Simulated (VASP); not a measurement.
Method: PBEsol GGA, VASP's PBE PAW potentials (set 64) (plane waves; VASP).

Input for VASP

File POSCAR:
```
BaO2
4.3804490
 -0.4372517520   0.4372517520   0.7858890721
  0.4372517520  -0.4372517520   0.7858890721
  0.4372517520   0.4372517520  -0.7858890721
Ba O
1 2
Direct
  0.0141560000   0.0119880000   0.0153170000
  0.3965000000   0.3805070000  -0.0018260000
  0.5893450000   0.6075050000  -0.0134910000
```

### INCAR
```
ISMEAR=-1   ! Fermi-Dirac
LREAL=F   ! projection in real space or not
LWAVE=F
SIGMA=0.02   ! width (eV)
LMAXMIX=4   ! l cut-off of mixed one-centre charges
ALGO=Normal   ! blocked Davidson
ISIF=2   ! forces and stress, cell fixed
NELM=100
ENCUT=400
GGA=PS
LASPH=T
PREC=Accurate
LCHARG=F
SYSTEM=BaO2
EDIFF=1E-6
```

### KPOINTS
```
Automatic mesh
0
Gamma
12 12 12
0 0 0
```

POTCAR, in this order: Ba_sv O (PBE.64 set). Program: vasp_std.

Output of the run:

OSZICAR:
```
       N       E                     dE             d eps       ncg     rms          rms(c)
DAV:   1     0.111624633807E+03    0.11162E+03   -0.10308E+04 26088   0.112E+03
DAV:   2    -0.147102689110E+02   -0.12633E+03   -0.12330E+03 34408   0.246E+02
DAV:   3    -0.196812893461E+02   -0.49710E+01   -0.49621E+01 35924   0.559E+01
DAV:   4    -0.197468258884E+02   -0.65537E-01   -0.65526E-01 33381   0.573E+00
DAV:   5    -0.197486082858E+02   -0.17824E-02   -0.17824E-02 36436   0.678E-01    0.923E+00
DAV:   6    -0.184336309524E+02    0.13150E+01   -0.53136E+00 32067   0.148E+01    0.499E+00
DAV:   7    -0.183309076560E+02    0.10272E+00   -0.21309E-01 31545   0.407E+00    0.239E+00
DAV:   8    -0.183070549271E+02    0.23853E-01   -0.67384E-02 34923   0.255E+00    0.302E-01
DAV:   9    -0.183084171591E+02   -0.13622E-02   -0.73881E-03 33313   0.662E-01    0.105E-01
DAV:  10    -0.183085744612E+02   -0.15730E-03   -0.73837E-04 32426   0.204E-01    0.340E-02
DAV:  11    -0.183086579671E+02   -0.83506E-04   -0.10551E-04 33565   0.838E-02    0.903E-03
DAV:  12    -0.183086609540E+02   -0.29869E-05   -0.93765E-06 35233   0.201E-02    0.275E-03
DAV:  13    -0.183086607983E+02    0.15565E-06   -0.10956E-06 25032   0.845E-03
   1 F= -.18308661E+02 E0= -.18308661E+02  d E =-.827083E-11
```

OUTCAR:
```
------------------------ aborting loop because EDIFF is reached ----------------------------------------
  FORCE on cell =-STRESS in cart. coord.  units (eV):
  Direction    XX          YY          ZZ          XY          YZ          ZX
  --------------------------------------------------------------------------------------
  Total       -1.8547377     -1.8788973     -1.6071973      0.0086059      0.0909144     -0.0312220
  in kB      -58.8237670    -59.5899985    -50.9729235      0.2729389      2.8833876     -0.9902171
  external PRESSURE =     -56.4622297 kB  Pullay stress =       0.0000000 kB
  volume of cell :       50.52
      direct lattice vectors                 reciprocal lattice vectors
    -1.915359000  1.915359000  3.442547000     0.000000000  0.261047668  0.145241300
     1.915359000 -1.915359000  3.442547000     0.261047668  0.000000000  0.145241300
     1.915359000  1.915359000 -3.442547000     0.261047668  0.261047668  0.000000000
  FREE ENERGIE OF THE ION-ELECTRON SYSTEM (eV)
  ---------------------------------------------------
  free  energy   TOTEN  =       -18.3086607983 eV

  energy  without entropy=      -18.3086607983  energy(sigma->0) =      -18.30866080
```
(Selected blocks of OUTCAR.)

At this cut-off the stress carries a Pulay error, which pulls relaxed volumes low.

The structure comes from a computed database's BaO2 entry; how it stands against other phases isn't given here. The cell was not relaxed at this level, atoms are displaced from their ideal sites.
